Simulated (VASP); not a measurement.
Calculation: PBE GGA, VASP's PBE PAW potentials (set 64) (plane waves; VASP).

The input files of a VASP run:

### INCAR
```
# general
SYSTEM  = LiBr(110) slab
PREC    = Normal
ENCUT   = 450   # plane-wave cut-off (eV)
LREAL   = .FALSE.   # projection in real space or not
LASPH   = .TRUE.   # aspherical one-centre terms

# electronic loop
EDIFF   = 1E-5   # SCF stop (eV)
NELM    = 100
NELMIN  = 4
ALGO    = Normal   # blocked Davidson
LMAXMIX = 4   # l cut-off of mixed one-centre charges

# smearing
ISMEAR  = 0
SIGMA   = 0.05   # width (eV)

# functional
GGA     = PE   # PBE

# ions
IBRION  = 2   # conjugate gradients
NSW     = 50   # most ionic steps
ISIF    = 2
EDIFFG  = -0.03   # ionic stop

# output
LWAVE   = .TRUE.
LCHARG  = .FALSE.

# other
LDIPOL  = .TRUE.
IDIPOL  = 3
DIPOL   = 0.5 0.5 0.5
```

POSCAR:
```
LiBr(110) slab
1
    3.8922293626     0.0000000000     0.0000000000
    0.0000000000     5.5044439721    -0.0000000000
   -0.0000000000    -0.0000000000    26.6888090126
Li Br
6 6
Direct
  0.0000000000   0.0000000000   0.3177030000
  0.5000000000   0.5000000000   0.3906220000
  0.0000000000   0.0000000000   0.4635410000
  0.5000000000   0.5000000000   0.5364590000
  0.0000000000   0.0000000000   0.6093780000
  0.5000000000   0.5000000000   0.6822970000
  0.5000000000   0.0000000000   0.3906220000
  0.0000000000   0.5000000000   0.3177030000
  0.5000000000   0.0000000000   0.5364590000
  0.0000000000   0.5000000000   0.4635410000
  0.5000000000   0.0000000000   0.6822970000
  0.0000000000   0.5000000000   0.6093780000
```

### KPOINTS
```
Automatic
0
Gamma
  5 4 1
0 0 0
```

POTCAR, in this order: Li_sv Br (PBE.64 set). Program: vasp_std.

The run wrote:

OSZICAR:
```
...
DAV:  13    -0.391683707367E+02   -0.20932E-04   -0.32122E-06   631   0.577E-03    0.122E-03
DAV:  14    -0.391683754231E+02   -0.46864E-05   -0.54649E-07   655   0.284E-03
   3 F= -.39168375E+02 E0= -.39168375E+02  d E =-.125197E+00
       N       E                     dE             d eps       ncg     rms          rms(c)
DAV:   1    -0.382648303812E+02    0.90354E+00   -0.19382E+02   666   0.694E+01    0.353E+00
DAV:   2    -0.390914207471E+02   -0.82659E+00   -0.89648E+00   809   0.110E+01    0.128E+00
DAV:   3    -0.392129313888E+02   -0.12151E+00   -0.13304E+00  1268   0.331E+00    0.105E+00
DAV:   4    -0.392083250763E+02    0.46063E-02   -0.17355E-02   884   0.643E-01    0.704E-01
DAV:   5    -0.392059900244E+02    0.23351E-02   -0.22364E-02  1004   0.705E-01    0.232E-01
DAV:   6    -0.392073836499E+02   -0.13936E-02   -0.93413E-03   940   0.358E-01    0.167E-01
DAV:   7    -0.392074018412E+02   -0.18191E-04   -0.82725E-04  1100   0.102E-01    0.150E-01
DAV:   8    -0.392079927962E+02   -0.59095E-03   -0.57042E-04   911   0.111E-01    0.545E-02
DAV:   9    -0.392082867878E+02   -0.29399E-03   -0.60019E-04   983   0.984E-02    0.481E-02
DAV:  10    -0.392084547991E+02   -0.16801E-03   -0.11505E-04   916   0.498E-02    0.166E-02
DAV:  11    -0.392086282803E+02   -0.17348E-03   -0.47846E-05   762   0.279E-02    0.114E-02
DAV:  12    -0.392087552700E+02   -0.12699E-03   -0.42230E-05   762   0.255E-02    0.199E-02
DAV:  13    -0.392088307533E+02   -0.75483E-04   -0.33649E-05   738   0.266E-02    0.562E-03
DAV:  14    -0.392088651075E+02   -0.34354E-04   -0.11187E-05   655   0.138E-02    0.981E-03
DAV:  15    -0.392088835922E+02   -0.18485E-04   -0.36445E-06   650   0.107E-02    0.281E-03
DAV:  16    -0.392089031708E+02   -0.19579E-04   -0.36478E-06   611   0.663E-03    0.220E-03
DAV:  17    -0.392089071741E+02   -0.40033E-05   -0.10131E-06   655   0.350E-03
   4 F= -.39208907E+02 E0= -.39208907E+02  d E =-.165729E+00
       N       E                     dE             d eps       ncg     rms          rms(c)
DAV:   1    -0.391754936912E+02    0.33409E-01   -0.20610E+01   666   0.225E+01    0.855E-01
DAV:   2    -0.392144345076E+02   -0.38941E-01   -0.43192E-01   826   0.276E+00    0.316E-01
DAV:   3    -0.392168728739E+02   -0.24384E-02   -0.34155E-02  1164   0.678E-01    0.236E-01
DAV:   4    -0.392170832148E+02   -0.21034E-03   -0.17046E-03   916   0.205E-01    0.117E-01
DAV:   5    -0.392173163275E+02   -0.23311E-03   -0.73255E-04   932   0.148E-01    0.305E-02
DAV:   6    -0.392173396868E+02   -0.23359E-04   -0.23692E-04   956   0.653E-02    0.273E-02
DAV:   7    -0.392173384554E+02    0.12314E-05   -0.28551E-05   724   0.236E-02
   5 F= -.39217338E+02 E0= -.39217338E+02  d E =-.174160E+00
       N       E                     dE             d eps       ncg     rms          rms(c)
DAV:   1    -0.392116945835E+02    0.56451E-02   -0.17191E+01   666   0.215E+01    0.578E-01
DAV:   2    -0.392437837904E+02   -0.32089E-01   -0.35122E-01   855   0.253E+00    0.207E-01
DAV:   3    -0.392456394089E+02   -0.18556E-02   -0.21200E-02  1116   0.588E-01    0.168E-01
DAV:   4    -0.392459078508E+02   -0.26844E-03   -0.12146E-03   938   0.180E-01    0.682E-02
DAV:   5    -0.392460037873E+02   -0.95936E-04   -0.21175E-04   924   0.905E-02    0.156E-02
DAV:   6    -0.392460113271E+02   -0.75398E-05   -0.11571E-04  1020   0.472E-02    0.135E-02
DAV:   7    -0.392460100003E+02    0.13268E-05   -0.84986E-06   588   0.141E-02
   6 F= -.39246010E+02 E0= -.39246010E+02  d E =-.286715E-01
       N       E                     dE             d eps       ncg     rms          rms(c)
DAV:   1    -0.386958939244E+02    0.55012E+00   -0.13429E+02   666   0.608E+01    0.207E+00
DAV:   2    -0.392241013745E+02   -0.52821E+00   -0.57953E+00   874   0.843E+00    0.603E-01
DAV:   3    -0.392877984653E+02   -0.63697E-01   -0.65689E-01  1132   0.267E+00    0.596E-01
DAV:   4    -0.392898923780E+02   -0.20939E-02   -0.34261E-02   983   0.595E-01    0.449E-01
DAV:   5    -0.392874634671E+02    0.24289E-02   -0.36962E-03  1012   0.299E-01    0.253E-01
DAV:   6    -0.392875111661E+02   -0.47699E-04   -0.53405E-03  1044   0.366E-01    0.146E-01
DAV:   7    -0.392874581874E+02    0.52979E-04   -0.17817E-03   895   0.169E-01    0.632E-02
DAV:   8    -0.392874810512E+02   -0.22864E-04   -0.89437E-05  1052   0.411E-02    0.724E-02
DAV:   9    -0.392874845087E+02   -0.34575E-05   -0.16553E-04   996   0.581E-02    0.411E-02
DAV:  10    -0.392874660761E+02    0.18433E-04   -0.85037E-05  1020   0.560E-02    0.324E-02
DAV:  11    -0.392874662138E+02   -0.13767E-06   -0.69779E-05   788   0.313E-02
   7 F= -.39287466E+02 E0= -.39287466E+02  d E =-.701278E-01
       N       E                     dE             d eps       ncg     rms          rms(c)
DAV:   1    -0.392838081804E+02    0.36579E-02   -0.26517E+00   666   0.838E+00    0.205E-01
DAV:   2    -0.392876875509E+02   -0.38794E-02   -0.41850E-02   802   0.957E-01    0.831E-02
DAV:   3    -0.392879373361E+02   -0.24979E-03   -0.31201E-03  1132   0.222E-01    0.584E-02
DAV:   4    -0.392879849027E+02   -0.47567E-04   -0.13917E-04   940   0.634E-02    0.232E-02
DAV:   5    -0.392879962251E+02   -0.11322E-04   -0.33294E-05   780   0.403E-02    0.485E-03
DAV:   6    -0.392879977209E+02   -0.14958E-05   -0.22644E-05   748   0.203E-02
   8 F= -.39287998E+02 E0= -.39287998E+02  d E =-.706593E-01
       N       E                     dE             d eps       ncg     rms          rms(c)
DAV:   1    -0.392704636610E+02    0.17533E-01   -0.12145E+01   666   0.189E+01    0.562E-01
DAV:   2    -0.392984397400E+02   -0.27976E-01   -0.30845E-01   821   0.259E+00    0.224E-01
DAV:   3    -0.393004302979E+02   -0.19906E-02   -0.23295E-02  1156   0.609E-01    0.181E-01
DAV:   4    -0.393006591030E+02   -0.22881E-03   -0.57872E-04  1028   0.117E-01    0.892E-02
DAV:   5    -0.393008368834E+02   -0.17778E-03   -0.26752E-04   980   0.860E-02    0.162E-02
DAV:   6    -0.393008481763E+02   -0.11293E-04   -0.52346E-05   892   0.307E-02    0.143E-02
DAV:   7    -0.393008491599E+02   -0.98360E-06   -0.28926E-06   572   0.907E-03
   9 F= -.39300849E+02 E0= -.39300849E+02  d E =-.128514E-01
       N       E                     dE             d eps       ncg     rms          rms(c)
DAV:   1    -0.388672858209E+02    0.43356E+00   -0.10446E+02   666   0.560E+01    0.199E+00
DAV:   2    -0.392837043708E+02   -0.41642E+00   -0.45795E+00   858   0.859E+00    0.687E-01
DAV:   3    -0.393183031933E+02   -0.34599E-01   -0.35362E-01  1124   0.237E+00    0.601E-01
DAV:   4    -0.393190990031E+02   -0.79581E-03   -0.15521E-02  1028   0.507E-01    0.444E-01
DAV:   5    -0.393181104787E+02    0.98852E-03   -0.19923E-03   956   0.247E-01    0.256E-01
DAV:   6    -0.393184495997E+02   -0.33912E-03   -0.28523E-03   932   0.227E-01    0.100E-01
DAV:   7    -0.393185419680E+02   -0.92368E-04   -0.48439E-04   975   0.102E-01    0.269E-02
DAV:   8    -0.393185908632E+02   -0.48895E-04   -0.37297E-05   804   0.286E-02    0.210E-02
DAV:   9    -0.393186810424E+02   -0.90179E-04   -0.69099E-05   864   0.353E-02    0.193E-02
DAV:  10    -0.393186858822E+02   -0.48397E-05   -0.10070E-05   700   0.150E-02
  10 F= -.39318686E+02 E0= -.39318686E+02  d E =-.306882E-01
       N       E                     dE             d eps       ncg     rms          rms(c)
DAV:   1    -0.393179869270E+02    0.69412E-03   -0.36831E-01   666   0.328E+00    0.985E-02
DAV:   2    -0.393187290890E+02   -0.74216E-03   -0.80231E-03   812   0.437E-01    0.380E-02
DAV:   3    -0.393187711653E+02   -0.42076E-04   -0.48678E-04  1076   0.946E-02    0.286E-02
DAV:   4    -0.393187927162E+02   -0.21551E-04   -0.16017E-05   634   0.216E-02    0.129E-02
DAV:   5    -0.393188141060E+02   -0.21390E-04   -0.89406E-06   623   0.170E-02    0.191E-03
DAV:   6    -0.393188201632E+02   -0.60572E-05   -0.27297E-06   634   0.850E-03
  11 F= -.39318820E+02 E0= -.39318820E+02  d E =-.308224E-01
```

### OUTCAR
```
------------------------ aborting loop because EDIFF is reached ----------------------------------------
  FORCE on cell =-STRESS in cart. coord.  units (eV):
  Direction    XX          YY          ZZ          XY          YZ          ZX
  --------------------------------------------------------------------------------------
  Total        1.5328897     -3.4036402     -0.2707957      0.0000000      0.0000000      0.0000000
  in kB        4.2951705     -9.5370301     -0.7587721      0.0000000      0.0000000      0.0000000
  external PRESSURE =      -2.0002105 kB  Pullay stress =       0.0000000 kB
  volume of cell :      571.80
      direct lattice vectors                 reciprocal lattice vectors
     3.892229363  0.000000000  0.000000000     0.256922166  0.000000000  0.000000000
     0.000000000  5.504443972  0.000000000     0.000000000  0.181671392  0.000000000
     0.000000000  0.000000000 26.688809013     0.000000000  0.000000000  0.037468888
 POSITION                                       TOTAL-FORCE (eV/Angst)
 -----------------------------------------------------------------------------------
      0.00000      0.00000      8.84258         0.000000      0.000000     -0.018009
      1.94611      2.75222     10.10943         0.000000      0.000000      0.003746
      0.00000      0.00000     12.54571         0.000000      0.000000      0.029841
      1.94611      2.75222     14.14310         0.000000      0.000000     -0.029841
      0.00000      0.00000     16.57937         0.000000      0.000000     -0.003746
      1.94611      2.75222     17.84623         0.000000      0.000000      0.018009
      1.94611      0.00000     10.43437         0.000000      0.000000     -0.019736
      0.00000      2.75222      8.39494         0.000000      0.000000     -0.008723
      1.94611      0.00000     14.35202         0.000000      0.000000     -0.029212
      0.00000      2.75222     12.33679         0.000000      0.000000      0.029212
      1.94611      0.00000     18.29386         0.000000      0.000000      0.008723
      0.00000      2.75222     16.25444         0.000000      0.000000      0.019736
 -----------------------------------------------------------------------------------
    total drift:                                0.000000      0.000000     -0.000000
  FREE ENERGIE OF THE ION-ELECTRON SYSTEM (eV)
  ---------------------------------------------------
  free  energy   TOTEN  =       -39.3188201632 eV

  energy  without entropy=      -39.3188201632  energy(sigma->0) =      -39.31882016

 reached required accuracy - stopping structural energy minimisation
```
(Selected blocks of OUTCAR.)

CONTCAR:
```
LiBr(110) slab
   1.00000000000000
     3.8922293626000002    0.0000000000000000    0.0000000000000000
     0.0000000000000000    5.5044439720999998    0.0000000000000000
     0.0000000000000000    0.0000000000000000   26.6888090126000002
  Li              Br
     6     6
Direct
     0.0000000000000000    0.0000000000000000    0.3313214538926554
     0.5000000000000000    0.5000000000000000    0.3787892666018661
     0.0000000000000000    0.0000000000000000    0.4700737851768484
     0.5000000000000000    0.5000000000000000    0.5299262148231515
     0.0000000000000000    0.0000000000000000    0.6212107333981340
     0.5000000000000000    0.5000000000000000    0.6686785461073447
     0.5000000000000000    0.0000000000000000    0.3909640896238530
     0.0000000000000000    0.5000000000000000    0.3145492479118556
     0.5000000000000000    0.0000000000000000    0.5377542961650945
     0.0000000000000000    0.5000000000000000    0.4622457038349055
     0.5000000000000000    0.0000000000000000    0.6854507520881443
     0.0000000000000000    0.5000000000000000    0.6090359103761471
```

OUTCAR:
```
 val. band max:       -3.3482758951   @ k =   0.0000   0.0000   0.0000

 cond. band min:       1.0348025523   @ k =   0.0000   0.0000   0.0000


 Fermi energy:        -2.9916722349

 k-point     1 :       0.0000    0.0000    0.0000
  band No.  band energies     occupation
      1     -48.3659      2.00000
      2     -48.3659      2.00000
      3     -48.0431      2.00000
      4     -48.0420      2.00000
      5     -47.7760      2.00000
      6     -47.7760      2.00000
      7     -17.0446      2.00000
      8     -16.9671      2.00000
      9     -16.5656      2.00000
     10     -16.3327      2.00000
     11     -16.0662      2.00000
     12     -16.0658      2.00000
     13      -6.3116      2.00000
     14      -5.9572      2.00000
     15      -5.6636      2.00000
     16      -5.5305      2.00000
     17      -5.2553      2.00000
     18      -5.1284      2.00000
     19      -4.7793      2.00000
     20      -4.7313      2.00000
     21      -4.5770      2.00000
     22      -4.5036      2.00000
     23      -4.1526      2.00000
     24      -4.0463      2.00000
     25      -3.9926      2.00000
     26      -3.7918      2.00000
     27      -3.7128      2.00000
     28      -3.5639      2.00000
     29      -3.3488      2.00000
     30      -3.3483      2.00000
     31       1.0348      0.00000
     32       1.2543      0.00000
     33       2.2340      0.00000
     34       2.8307      0.00000
     35       2.9539      0.00000
     36       2.9957      0.00000
     37       3.1088      0.00000

 k-point     2 :       0.2000    0.0000    0.0000
  band No.  band energies     occupation
      1     -48.3658      2.00000
      2     -48.3658      2.00000
      3     -48.0429      2.00000
      4     -48.0420      2.00000
      5     -47.7759      2.00000
      6     -47.7759      2.00000
      7     -16.9581      2.00000
      8     -16.8937      2.00000
      9     -16.5091      2.00000
     10     -16.3187      2.00000
     11     -16.0233      2.00000
...
```

At this cut-off the stress carries a Pulay error, which pulls relaxed volumes low.

The cell is a thin slab with vacuum, built from LiBr (rock salt): (110) face.
